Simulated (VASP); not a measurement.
# Na3Be (R-3c) in VASP: single point with LDA

Aim: the single point of Na3Be with LDA.

Everything below comes from runs of VASP 6.6.1. Logs are shortened: lines on timing, memory, paths and dates and some standing lists are left out, and cuts for length are marked.

## 1. The cell of the first run

Symmetry: R-3c, No. 167, trigonal system. Conventional cell: a = 6.463 Å, b = 6.463 Å, c = 15.832 Å, α = 90.00°, β = 90.00°, γ = 120.00°. Within 3.7 Å of Be (site symmetry 32) lie 12 Na at 2.78 to 3.68 Å. Na (site symmetry 2) has 4 Be at 2.78 to 3.68 Å and 8 Na at 3.26 to 3.32 Å within 3.7 Å.

## 2. Single point, LDA (atoms displaced along a vibrational mode)

File INCAR:

```
PREC     = Accurate       # precision mode
ENCUT    = 520            # plane-wave cutoff, eV
EDIFF    = 1E-6           # SCF threshold, eV
ISMEAR   = 1              # smearing method
SIGMA    = 0.2            # smearing width, eV
LREAL    = False          # projectors in reciprocal space
LASPH    = True           # aspherical terms in the spheres
NELM     = 100            # most SCF steps
ALGO     = Fast           # electronic algorithm
ISIF     = 2              # what is computed and relaxed
LWAVE    = False          # write WAVECAR
LCHARG   = False          # write CHGCAR
GGA      = CA             # functional
NBANDS   = 33             # bands
```

File KPOINTS:

```
Automatic mesh
0
Gamma
  8 8 8
```

File POSCAR:

```
Na3Be
1.0
    4.5703379561      4.5703379561      0.0000000000
    4.5703379561      0.0000000000      4.5703379561
    4.5703379561      0.0000000000     -4.5703379561
Be Na
2 6
Direct
    0.0000000000      0.5000000000      0.5000000000
    0.0000000000      0.0000000000      0.0000000000
    0.4303775663      0.0696224337      0.5000000000
    0.5696224337      0.4303775663      0.0000000000
    0.0000000000      0.9303775663      0.5000000000
    0.0000000000      0.5696224337      0.0000000000
    0.5696224337      0.5000000000      0.5000000000
    0.4303775663      0.0000000000      0.0000000000
```

Potentials or basis: VASP PAW LDA potentials, release 64 (Be, Na_pv).

On the command line:

```sh
$ cat potpaw_LDA.64/Be/POTCAR potpaw_LDA.64/Na_pv/POTCAR > POTCAR
$ mpirun -np 1 vasp_std > vasp.out
```

OUTCAR:

```text
PREC = Accurate
   ENCUT = 520
   EDIFF = 1E-6
   ISMEAR = 1
   LREAL = False
   LASPH = True
   NELM = 100
   ISIF = 2
   GGA = CA

 ion  position               nearest neighbor table
   1  0.000  0.500  0.500-
   2  0.000  0.000  0.000-
   3  0.430  0.070  0.500-
   4  0.570  0.430  0.000-
   5  0.000  0.930  0.500-
   6  0.000  0.570  0.000-
   7  0.570  0.500  0.500-
   8  0.430  0.000  0.000-

  LATTYP: Found a face centered cubic cell.
 ALAT       =     9.1406759122

  Lattice vectors:

 A1 = (   4.5703379561,   4.5703379561,   0.0000000000)
 A2 = (   4.5703379561,   0.0000000000,  -4.5703379561)
 A3 = (   0.0000000000,   4.5703379561,  -4.5703379561)

Analysis of symmetry for initial positions (statically):
=====================================================================
 Subroutine PRICEL returns:
 Original cell was already a primitive cell.

 Routine SETGRP: Setting up the symmetry group for a
 face centered cubic supercell.

 Subroutine GETGRP returns: Found 12 space group operations
 (whereof  6 operations were pure point group operations)
 out of a pool of 48 trial point group operations.

The static configuration has the point symmetry D_3 .
 The point group associated with its full space group is D_3d.

Analysis of symmetry for dynamics (positions and initial velocities):
=====================================================================
 Subroutine PRICEL returns:
 Original cell was already a primitive cell.

 Routine SETGRP: Setting up the symmetry group for a
 face centered cubic supercell.

 Subroutine GETGRP returns: Found 12 space group operations
 (whereof  6 operations were pure point group operations)
 out of a pool of 48 trial point group operations.

The dynamic configuration has the point symmetry D_3 .
 The point group associated with its full space group is D_3d.

 Subroutine INISYM returns: Found 12 space group operations
 (whereof  6 operations are pure point group operations),
 and found     1 'primitive' translations

----------------------------------------------------------------------------------------

                                     Primitive cell

  volume of cell :     190.9303

  direct lattice vectors                    reciprocal lattice vectors
     4.570337956  4.570337956  0.000000000     0.000000000  0.218802200  0.000000000
     4.570337956  0.000000000  4.570337956     0.109401100 -0.109401100  0.109401100
     4.570337956  0.000000000 -4.570337956     0.109401100 -0.109401100 -0.109401100

  length of vectors
     6.463433922  6.463433922  6.463433922     0.218802200  0.189488264  0.189488264

  position of ions in fractional coordinates (direct lattice)
     0.000000000  0.500000000  0.500000000
     0.000000000  0.000000000  0.000000000
     0.430377566  0.069622434  0.500000000
     0.569622434  0.430377566  0.000000000
     0.000000000  0.930377566  0.500000000
     0.000000000  0.569622434  0.000000000
     0.569622434  0.500000000  0.500000000
     0.430377566  0.000000000  0.000000000

  ion indices of the primitive-cell ions
   primitive index   ion index
                 1           1
                 2           2
                 3           3
                 4           4
                 5           5
                 6           6
                 7           7
                 8           8

----------------------------------------------------------------------------------------

 KPOINTS: Automatic mesh

Automatic generation of k-mesh.
 Grid dimensions read from file:
 generate k-points for:    8    8    8

 Generating k-lattice:

  Cartesian coordinates                     Fractional coordinates (reciprocal lattice)
     0.000000000  0.027350275  0.000000000     0.125000000  0.000000000  0.000000000
     0.013675138 -0.013675138  0.013675138     0.000000000  0.125000000  0.000000000
     0.013675138 -0.013675138 -0.013675138     0.000000000  0.000000000  0.125000000

  Length of vectors
     0.027350275  0.023686033  0.023686033

  Shift w.r.t. Gamma in fractional coordinates (k-lattice)
     0.000000000  0.000000000  0.000000000

 Subroutine IBZKPT returns following result:
 ===========================================

 Found     65 irreducible k-points:

 Following reciprocal coordinates:
            Coordinates               Weight
  0.000000  0.000000  0.000000      1.000000
  0.125000  0.000000  0.000000      6.000000
  0.250000  0.000000  0.000000      6.000000
  0.375000  0.000000  0.000000      6.000000
  0.500000  0.000000  0.000000      3.000000
  0.000000  0.125000  0.000000      6.000000
[... 16 lines left out ...]
  0.000000 -0.375000  0.125000      6.000000
  0.500000  0.250000  0.000000     12.000000
 [... further k-points ...]
   k-points           NKPTS =     65   k-points in BZ     NKDIM =     65   number of bands    NBANDS=     33
   number of dos      NEDOS =    301   number of ions     NIONS =      8
   total plane-waves  NPLWV = 110592
   dimension x,y,z NGX =    48 NGY =   48 NGZ =   48
   dimension x,y,z NGXF=    96 NGYF=   96 NGZF=   96
   ions per type =               2   6
   NGX,Y,Z   is equivalent  to a cutoff of  12.35, 12.35, 12.35 a.u.
   NGXF,Y,Z  is equivalent  to a cutoff of  24.69, 24.69, 24.69 a.u.
 SYSTEM =  unknown system
   PREC   = accura    normal or accurate (medium, high low for compatibility)
   ISTART =      0    job   : 0-new  1-cont  2-samecut
   ICHARG =      2    charge: 1-file 2-atom 10-const
   ISPIN  =      1    spin polarized calculation?
   LNONCOLLINEAR =      F non collinear calculations
   LSORBIT =      F    spin-orbit coupling
   LASPH  =      T    aspherical Exc in radial PAW
   ENCUT  =  520.0 eV  38.22 Ry    6.18 a.u.  12.02 12.02 12.02*2*pi/ulx,y,z
   NELM   =    100;   NELMIN=  2; NELMDL= -5     # of ELM steps
   EDIFF  = 0.1E-05   stopping-criterion for ELM
   LREAL  =      F    real-space projection
   EDIFFG = 0.1E-04   stopping-criterion for IOM
   NSW    =      0    number of steps for IOM
   IBRION =     -1    ionic relax: 0-MD 1-quasi-New 2-CG
   NFREE  =      0    steps in history (QN), initial steepest desc. (CG)
   ISIF   =      2    stress and relaxation
   ISYM   =      2    0-nonsym 1-usesym 2-fastsym
   POTIM  = 0.5000    time-step for ionic-motion
   TEBEG  =    0.0;   TEEND  =   0.0 temperature during run
   PSTRESS=    0.0 pullay stress
   NELECT =      46.0000    total number of electrons
   NUPDOWN=      -1.0000    fix difference up-down
   EMIN   =  10.00;   EMAX   =-10.00  energy-range for DOS
   EFERMI =   0.00;   METHOD = LEGACY
   ISMEAR =     1;   SIGMA  =   0.20  broadening in eV -4-tet -1-fermi 0-gaus
   EFERMI_NEDOS =   21; number of points for ismear=-14 and -15
   IALGO  =     68    algorithm
   IMIX   =      4    mixing-type and parameters
     AMIX     =   0.40;   BMIX     =  1.00
     AMIX_MAG =   1.60;   BMIX_MAG =  1.00
  volume/ion in A,a.u.               =      23.87       161.06
  Fermi-wavevector in a.u.,A,eV,Ry     =   1.018675  1.925017 14.118758  1.037699
  Thomas-Fermi vector in A             =   2.152146
   LORBIT       =      0    0 simple, 1 ext, 2 COOP (PROOUT), +10 PAW based schemes
   GGA     = CA    functional components
   LHFCALC =     F    Hartree Fock is set to
   AEXX    =    0.0000 exact exchange contribution
   IVDW    =     0    specifies the selected vdW correction
   LEPSILON=     F    determine dielectric tensor
   LRPA    =     F    only Hartree local field effects (RPA)
 non-spin polarized calculation
 RMM-DIIS sequential band-by-band and
 Methfessel and Paxton  Order N= 1 SIGMA  =   0.20
  energy-cutoff  :      520.00
  volume of cell :      190.93
 maximum number of plane-waves:      5168
   NGX = 25   NGY = 25   NGZ = 25

 number of electron      45.9999993 magnetization

 Free energy of the ion-electron system (eV)
  ---------------------------------------------------
  ext. energy  EPLUGINS =         0.00000000
  ---------------------------------------------------
  free energy    TOTEN  =       -12.82149329 eV

  energy without entropy =      -12.82767899  energy(sigma->0) =      -12.82355519

 E-fermi :   1.1599     XC(G=0):  -7.8915

 val. band max:        1.1420817781   @ k =   0.0000   0.0000   0.5000
 cond. band min:       1.1668336641   @ k =  -0.2500  -0.2500   0.1250
 fundamental gap:      0.0247518860
 Fermi energy:         1.1599266890

 k-point     1 :       0.0000    0.0000    0.0000
  band No.  band energies     occupation
      1     -23.4526      2.00000
      2     -23.4071      2.00000
      3     -23.4071      2.00000
      4     -23.3891      2.00000
      5     -23.3616      2.00000
      6     -23.3616      2.00000
[... 25 lines left out ...]
     32       4.7677     -0.00000
     33       4.7677     -0.00000

 k-point     2 :       0.1250    0.0000    0.0000
  band No.  band energies     occupation
      1     -23.4491      2.00000
      2     -23.4055      2.00000
      3     -23.4049      2.00000
      4     -23.3885      2.00000
      5     -23.3610      2.00000
      6     -23.3580      2.00000
[... 25 lines left out ...]
     32       4.8597     -0.00000
     33       5.4463      0.00000

 k-point     3 :       0.2500    0.0000    0.0000
  band No.  band energies     occupation
      1     -23.4395      2.00000
      2     -23.4016      2.00000
      3     -23.3989      2.00000
      4     -23.3866      2.00000
      5     -23.3607      2.00000
      6     -23.3560      2.00000
[... 25 lines left out ...]
     32       5.1142     -0.00000
     33       6.1657      0.00000

 k-point     4 :       0.3750    0.0000    0.0000
  band No.  band energies     occupation
      1     -23.4267      2.00000
      2     -23.3974      2.00000
      3     -23.3908      2.00000
      4     -23.3842      2.00000
      5     -23.3705      2.00000
      6     -23.3592      2.00000
[... 25 lines left out ...]
     32       5.7164      0.00000
     33       6.0465      0.00000

 k-point     5 :       0.5000    0.0000    0.0000
  band No.  band energies     occupation
      1     -23.4191      2.00000
      2     -23.3960      2.00000
      3     -23.3854      2.00000
      4     -23.3841      2.00000
      5     -23.3776      2.00000
      6     -23.3593      2.00000
[... 604 lines left out ...]
 k-point    22 :       0.1250    0.1250    0.3750
  band No.  band energies     occupation
      1     -23.4307      2.00000
      2     -23.3992      2.00000
      3     -23.3929      2.00000
      4     -23.3855      2.00000
      5     -23.3617      2.00000
      6     -23.3532      2.00000
[... 25 lines left out ...]
     32       5.9430      0.00000
     33       6.1459      0.00000

 k-point    23 :       0.0000   -0.3750    0.1250
  band No.  band energies     occupation
      1     -23.4361      2.00000
      2     -23.4118      2.00000
      3     -23.3933      2.00000
      4     -23.3775      2.00000
      5     -23.3604      2.00000
      6     -23.3549      2.00000
[... 25 lines left out ...]
     32       5.9402      0.00000
     33       5.9684      0.00000

 k-point    24 :       0.5000    0.2500    0.0000
  band No.  band energies     occupation
      1     -23.4236      2.00000
      2     -23.4118      2.00000
      3     -23.3817      2.00000
      4     -23.3783      2.00000
      5     -23.3711      2.00000
      6     -23.3533      2.00000
[... 25 lines left out ...]
     32       5.9164      0.00000
     33       6.3662      0.00000

 [... further k-points ...]
[... 5 lines left out ...]
  --------------------------------------------------------------------------------------
  -------------------------------------------------------------------------------------
  Total        0.8824735      0.8824735      0.8824735      0.6351114     -0.6351114      0.6351114
  in kB        7.4052085      7.4052085      7.4052085      5.3294886     -5.3294886      5.3294886
  external PRESSURE =       7.4052085 kB  Pullay stress =       0.0000000 kB

 VOLUME and BASIS-vectors are now :
 -----------------------------------------------------------------------------
  energy-cutoff  :      520.00
  volume of cell :      190.93
      direct lattice vectors                 reciprocal lattice vectors
     4.570337956  4.570337956  0.000000000     0.000000000  0.218802200  0.000000000
     4.570337956  0.000000000  4.570337956     0.109401100 -0.109401100  0.109401100
     4.570337956  0.000000000 -4.570337956     0.109401100 -0.109401100 -0.109401100

 POSITION                                       TOTAL-FORCE (eV/Angst)
 -----------------------------------------------------------------------------------
      4.57034      0.00000      0.00000        -0.000000     -0.000000      0.000000
      0.00000      0.00000      0.00000        -0.000000     -0.000000      0.000000
      4.57034      1.96697     -1.96697        -0.000000      0.094466     -0.094466
      4.57034      2.60337      1.96697        -0.000000     -0.094466      0.094466
      6.53731      0.00000      1.96697         0.094466     -0.000000      0.094466
      2.60337      0.00000      2.60337        -0.094466     -0.000000     -0.094466
      7.17370      2.60337      0.00000        -0.094466     -0.094466      0.000000
      1.96697      1.96697      0.00000         0.094466      0.094466      0.000000
 -----------------------------------------------------------------------------------
    total drift:                                0.000000      0.000000     -0.000000

  FREE ENERGIE OF THE ION-ELECTRON SYSTEM (eV)
  ---------------------------------------------------
  free  energy   TOTEN  =       -12.8214932899 eV

  energy  without entropy=      -12.8276789926  energy(sigma->0) =      -12.82355519
```

Wall time 7.5 min (1 thread of Intel Xeon Platinum 8259CL at 2.50GHz (Skylake/Cascade Lake), shared host); peak memory 0.43 GiB.

What came out:

```
Free energy            : -12.8215 eV
Pressure               : 0.7 GPa
Largest force          : 0.134 eV/Å
Band gap on the k mesh : zero (bands 23 and 24 overlap by 0.44 eV)
```

Forces in eV/Å, atoms in the order of the input:
```
Be   0.000  0.000  0.000
Be   0.000  0.000  0.000
Na   0.000  0.094 -0.094
Na   0.000 -0.094  0.094
Na   0.094  0.000  0.094
Na  -0.094  0.000 -0.094
Na  -0.094 -0.094  0.000
Na   0.094  0.094  0.000
```

Levels at points of the mesh, in eV from the Fermi level:
```
           k point  band 19  band 20  band 21  band 22  band 23  band 24  band 25  band 26  band 27  band 28
(0.00, 0.00, 0.00)    -4.76    -1.70    -0.21    -0.21    -0.21     1.06     1.13     1.13     1.20     1.33
(0.50, 0.00, 0.00)    -3.50    -2.51    -2.48    -1.14    -1.14    -0.27     1.77     1.78     2.21     2.82
(0.00, 0.50, 0.00)    -3.56    -3.56    -0.47    -0.47    -0.06    -0.06     0.03     0.03     2.22     2.22
(0.00, 0.00, 0.50)    -3.56    -3.56    -0.48    -0.48    -0.02    -0.02    -0.02    -0.02     2.27     2.27
```

Caveat: the cell differs from its parent crystal (atoms displaced along a vibrational mode).

The gap in the log of VASP goes by the Fermi energy; the results here count the filled bands.